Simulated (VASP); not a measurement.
# Interstitial C in a supercell of W

How easily does interstitial C form in W? The host is relaxed first, then a supercell is run with and without the defect.

Main program and level: VASP 6.6.1; PBEsol; plane waves and PAW (W), in the first sound run; inputs show where later runs differ.

**1. The host crystal**

Symmetry: Im-3m, No. 229, cubic system. Conventional cell: a = 3.160 Å, b = 3.160 Å, c = 3.160 Å, α = 90.00°, β = 90.00°, γ = 90.00°. Nearest to W lie 8 W at 2.74 Å.

**2. The host at zero pressure**

Cell and atoms are relaxed first, so that later runs start from this functional's own cell.

The input, INCAR:

```
SYSTEM = W
PREC = Accurate
ENCUT = 400
EDIFF = 1E-06
NELM = 120
ISMEAR = 1
SIGMA = 0.15
LREAL = .FALSE.
ALGO = Normal
GGA = PS
NBANDS = 9
LASPH = .TRUE.
LORBIT = 11
LWAVE = .FALSE.
LCHARG = .FALSE.
KPAR = 8
IBRION = 2
NSW = 40
ISIF = 3
EDIFFG = -0.02
POTIM = 0.4
```

The input, POSCAR:

```
W
1.0
   -1.5800000000      1.5800000000      1.5800000000
    1.5800000000     -1.5800000000      1.5800000000
    1.5800000000      1.5800000000     -1.5800000000
W
1
Direct
    0.0000000000      0.0000000000      0.0000000000
```

The input, KPOINTS:

```
Automatic mesh
0
Gamma
15 15 15
0 0 0
```

PAW data sets: W (PBE family, release 64).

Started as:

```sh
> mpirun -np 8 vasp_std
```

The program printed:

```text
[banner, memory and clock lines left out]
running    8 mpi-ranks, on    1 nodes
 distrk:  each k-point on    1 cores,    8 groups
 distr:  one band on    1 cores,    1 groups

 POSCAR found type information on POSCAR W
 POSCAR found :  1 types and       1 ions
|                                                                             |
|           W    W    AA    RRRRR   N    N  II  N    N   GGGG   !!!           |
|           W    W   A  A   R    R  NN   N  II  NN   N  G    G  !!!           |
|           W    W  A    A  R    R  N N  N  II  N N  N  G       !!!           |
|           W WW W  AAAAAA  RRRRR   N  N N  II  N  N N  G  GGG   !            |
|           WW  WW  A    A  R   R   N   NN  II  N   NN  G    G                |
|           W    W  A    A  R    R  N    N  II  N    N   GGGG   !!!           |
|                                                                             |
|     For optimal performance we recommend to set                             |
|       NCORE = 2 up to number-of-cores-per-socket                            |
|     NCORE specifies how many cores store one orbital (NPAR=cpu/NCORE).      |
|     This setting can greatly improve the performance of VASP for DFT.       |
|     The default, NCORE=1 might be grossly inefficient on modern             |
|     multi-core architectures or massively parallel machines. Do your        |
|     Unfortunately you need to use the default for GW and RPA                |
|     calculations (for HF NCORE is supported but not extensively tested      |
|     yet).                                                                   |
|                                                                             |

|                                                                             |
|               ----> ADVICE to this user running VASP <----                  |
|                                                                             |
|     You enforced a specific xc type in the INCAR file but a different       |
|     [... a line on the potential file left out ...]
|     I HOPE YOU KNOW WHAT YOU ARE DOING!                                     |
|                                                                             |

 LDA part: xc-table for (Slater+PW92), standard interpolation
 POSCAR, INCAR and KPOINTS ok, starting setup
 FFT: planning ... GRIDC
 FFT: planning ... GRID_SOFT
 FFT: planning ... GRID
 WAVECAR not read
 entering main loop
       N       E                     dE             d eps       ncg     rms          rms(c)
DAV:   1     0.200135942431E+01    0.20014E+01   -0.25516E+03  2208   0.461E+02
DAV:   2    -0.143225839079E+02   -0.16324E+02   -0.15673E+02  2503   0.115E+02
DAV:   3    -0.146075107771E+02   -0.28493E+00   -0.28413E+00  2493   0.119E+01
DAV:   4    -0.146082063295E+02   -0.69555E-03   -0.69551E-03  2529   0.653E-01
DAV:   5    -0.146082081720E+02   -0.18425E-05   -0.18433E-05  2465   0.290E-02    0.214E+01
DAV:   6    -0.140854229902E+02    0.52279E+00   -0.39463E-01  2339   0.400E+00    0.105E+01
DAV:   7    -0.138831529760E+02    0.20227E+00   -0.45658E-01  2452   0.417E+00    0.297E-01
DAV:   8    -0.138809959387E+02    0.21570E-02   -0.23746E-03  2324   0.356E-01    0.108E-01
DAV:   9    -0.138808105074E+02    0.18543E-03   -0.16362E-04  2644   0.605E-02    0.139E-02
DAV:  10    -0.138808113703E+02   -0.86289E-06   -0.97278E-06  2436   0.218E-02
   1 F= -.13880811E+02 E0= -.13881186E+02  d E =-.138808E+02
 curvature:   0.00 expect dE= 0.000E+00 dE for cont linesearch  0.000E+00
 trial: gam= 0.00000 g(F)=  0.440E-65 g(S)=  0.258E-01 ort = 0.000E+00 (trialstep = 0.100E+01)
 search vector abs. value=  0.258E-01
 bond charge predicted
       N       E                     dE             d eps       ncg     rms          rms(c)
DAV:   1    -0.138749947650E+02    0.58157E-02   -0.10256E+00  2175   0.743E+00    0.323E+00
DAV:   2    -0.138611043272E+02    0.13890E-01   -0.12363E-02  2461   0.810E-01    0.145E+00
DAV:   3    -0.138566417545E+02    0.44626E-02   -0.10634E-02  2794   0.656E-01    0.262E-02
DAV:   4    -0.138566823395E+02   -0.40585E-04   -0.69161E-05  2409   0.556E-02    0.195E-02
DAV:   5    -0.138567174276E+02   -0.35088E-04   -0.62881E-05  2491   0.380E-02    0.469E-03
DAV:   6    -0.138567174184E+02    0.92164E-08   -0.43809E-07  1983   0.531E-03
   2 F= -.13856717E+02 E0= -.13856835E+02  d E =0.240940E-01
 trial-energy change:    0.024094  1 .order    0.024772   -0.025773    0.075317
 step:   0.2627(harm=  0.2549)  dis= 0.00000  next Energy=   -13.884210 (dE=-0.340E-02)
 bond charge predicted
       N       E                     dE             d eps       ncg     rms          rms(c)
DAV:   1    -0.138940728287E+02   -0.37355E-01   -0.54206E-01  2174   0.526E+00    0.239E+00
DAV:   2    -0.138865614020E+02    0.75114E-02   -0.73903E-03  2437   0.648E-01    0.107E+00
DAV:   3    -0.138842516160E+02    0.23098E-02   -0.56400E-03  2785   0.468E-01    0.278E-02
DAV:   4    -0.138842614801E+02   -0.98641E-05   -0.33276E-05  2358   0.392E-02    0.135E-02
DAV:   5    -0.138842746591E+02   -0.13179E-04   -0.41500E-05  2427   0.297E-02    0.349E-03
DAV:   6    -0.138842748223E+02   -0.16319E-06   -0.23654E-07  1568   0.401E-03
   3 F= -.13884275E+02 E0= -.13884593E+02  d E =-.346345E-02
 curvature:  -0.13 expect dE=-0.617E-06 dE for cont linesearch -0.617E-06
 trial: gam=-0.01352 g(F)=  0.308E-64 g(S)=  0.484E-05 ort = 0.353E-03 (trialstep = 0.853E+00)
 search vector abs. value=  0.101E-08
 reached required accuracy - stopping structural energy minimisation
```

Run time: 3.2 s. Hardware: 8 MPI ranks of Intel Xeon 6975P-C (Granite Rapids), shared host; peak memory 0.99 GiB.

The logs omit lines about the potential files and the build; timing stands in the text.

From OUTCAR (step 2):

```text
ion  position               nearest neighbor table
   1  0.000  0.000  0.000-

  LATTYP: Found a body centered cubic cell.
 ALAT       =     3.1600000000

 Subroutine GETGRP returns: Found 48 space group operations
 (whereof 48 operations were pure point group operations)

The static configuration has the point symmetry O_h .

 Found    120 irreducible k-points:

   k-points           NKPTS =    120   k-points in BZ     NKDIM =    120   number of bands    NBANDS=      9

   dimension x,y,z NGX =    18 NGY =   18 NGZ =   18
   dimension x,y,z NGXF=    36 NGYF=   36 NGZF=   36

   ENCUT  =  400.0 eV  29.40 Ry    5.42 a.u.   4.46  4.46  4.46*2*pi/ulx,y,z

   NELECT =       6.0000    total number of electrons

 k-points in reciprocal lattice and weights: Automatic mesh
   0.00000000  0.00000000  0.00000000       0.000
   0.06666667  0.00000000  0.00000000       0.004
   0.13333333  0.00000000  0.00000000       0.004
   0.20000000  0.00000000  0.00000000       0.004
   0.26666667  0.00000000  0.00000000       0.004
   0.33333333  0.00000000  0.00000000       0.004
   0.40000000  0.00000000  0.00000000       0.004
   0.46666667  0.00000000  0.00000000       0.004
   0.06666667  0.06666667  0.00000000       0.007
[...]
-0.46666667 -0.46666667  0.40000000       0.002
  -0.46666667  0.46666667  0.46666667       0.002

 average (electrostatic) potential at core
       1 -37.4712

 E-fermi :   7.8442

 k-point     1 :       0.0000    0.0000    0.0000
  band No.  band energies     occupation
      1      -1.8786      2.00000
      2       6.5797      2.00000
      3       6.5797      2.00000
      4       6.5797      2.00000
      5      10.1191     -0.00000
      6      10.1191     -0.00000
      7      23.2023      0.00000
      8      23.2023      0.00000
      9      23.2023      0.00000

 k-point     2 :       0.0667    0.0000    0.0000
  band No.  band energies     occupation
      1      -1.6642      2.00000
      2       6.4469      2.00000
      3       6.5502      2.00000
      4       6.7945      2.00000
      5       9.9121     -0.00000
      6      10.1229     -0.00000
      7      23.3873      0.00000
      8      23.5766      0.00000
      9      23.7344      0.00000

 k-point     3 :       0.1333    0.0000    0.0000
  band No.  band energies     occupation
      1      -1.0540      2.00000
      2       6.0920      2.00000
      3       6.4088      2.00000
      4       7.4286      2.00064
      5       9.5341     -0.00000
      6      10.1477     -0.00000
      7      23.7948      0.00000
      8      24.6517      0.00000
      9      24.9709      0.00000

  Total       -0.0064654     -0.0064654     -0.0064654      0.0000000     -0.0000000      0.0000000
  in kB       -0.6660785     -0.6660785     -0.6660785      0.0000000     -0.0000000      0.0000000
  external PRESSURE =      -0.6660785 kB  Pullay stress =       0.0000000 kB

  energy-cutoff  :      400.00
  volume of cell :       15.55
      direct lattice vectors                 reciprocal lattice vectors
    -1.572440825  1.572440825  1.572440825     0.000000000  0.317976990  0.317976990
     1.572440825 -1.572440825  1.572440825     0.317976990  0.000000000  0.317976990
     1.572440825  1.572440825 -1.572440825     0.317976990  0.317976990  0.000000000

 POSITION                                       TOTAL-FORCE (eV/Angst)
 -----------------------------------------------------------------------------------
      0.00000      0.00000      0.00000         0.000000      0.000000     -0.000000
 -----------------------------------------------------------------------------------
    total drift:                                0.000000      0.000000      0.000000

  FREE ENERGIE OF THE ION-ELECTRON SYSTEM (eV)
  ---------------------------------------------------
  free  energy   TOTEN  =       -13.8842748223 eV

  energy  without entropy=      -13.8852282015  energy(sigma->0) =      -13.88459262

 reached required accuracy - stopping structural energy minimisation

 total charge
# of ion       s       p       d       tot
------------------------------------------
    1        0.682   0.744   4.215   5.641

[... 3 further parts left out ...]
```

The PAW data sets were made with PBE, which is usual practice but a small mismatch for other functionals. The data set W keeps the semicore shell frozen, which is cheaper and a little less accurate. The run keeps the 48 symmetry operations of its start, so it cannot find a distortion of lower symmetry.

Relaxation path:

```csv
step,energy less that of the first step (eV),largest force (eV/Å),pressure (GPa),volume (Å³)
1,0.0000,0.0000,-4.79,15.78
2,0.0241,0.0000,14.80,14.93
3,-0.0035,0.0000,-0.07,15.55
```

```csv
"conventional cell, symmetrised",before,after,change
a (Å),3.160,3.145,-0.5 %
b (Å),3.160,3.145,-0.5 %
c (Å),3.160,3.145,-0.5 %
volume (Å³/atom),15.78,15.55,-1.4 %
```

The relaxed structure:

```
W
1.0
    -1.57244    1.57244    1.57244
     1.57244   -1.57244    1.57244
     1.57244    1.57244   -1.57244
W
1
Cartesian
  0.0000 0.0000 0.0000
```

This step gave:

```
electronic cycles       : 22
electrons               : 6
free energy (TOTEN)     : -13.88 eV
energy at zero smearing : -13.88 eV
Fermi energy            : 7.844 eV
metallic                : yes
```

The run ended after 3 ionic steps, 0.003 eV below its first step, once forces and stress met EDIFFG = -0.02.

(Part 1 of 4 ends here.)

[Lines on the potential files, build, host, timing and source positions are cut from VASP's logs without a mark.]

[Logs are printed without paths, hosts, clocks, repeated set-up lines and the standing remarks that a program may print on its own settings, such as how far it seeks lower states.]

[Hosts, paths, dates, database ids (printed as entryN), source tags and the programs' standing remarks are cut or masked in the printed files.]

[Runs that stopped without an error message from VASP are left out.]

[In band tables of VASP the shares of atoms and orbitals are scaled to a sum of 1 inside the atoms' spheres.]
